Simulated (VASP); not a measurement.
**Nb (space group Fm-3m): computed properties**

Computed with r2SCAN meta-GGA, VASP's PBE PAW potentials (set 64) (plane waves; VASP).

* **space group**: Fm-3m (225)
* **cell**: a = 4.2084 Å, b = 4.2084 Å, c = 4.2084 Å, α = 90.00°, β = 90.00°, γ = 90.00°
* **volume per atom**: 18.63 Å^3/atom
* **band gap (over mesh and band path)**: none (metal, semimetal or under 0.01 eV)
* **band gap with spin-orbit coupling**: none (metallic)
* **density**: 8.28 g/cm³

```
CELL_PARAMETERS angstrom
      0.00000     2.10422     2.10422
      2.10422     0.00000     2.10422
      2.10422     2.10422     0.00000
ATOMIC_POSITIONS crystal
  Nb 0.00000 0.00000 0.00000
```

The structure comes from a measured Nb entry (Fm-3m) of the Crystallography Open Database, whose conditions weren't checked. This face-centred cubic form isn't niobium's ordinary phase, which is body-centred cubic (Im-3m). It was relaxed first. Symmetry was kept, so distortions that lower it aren't found.
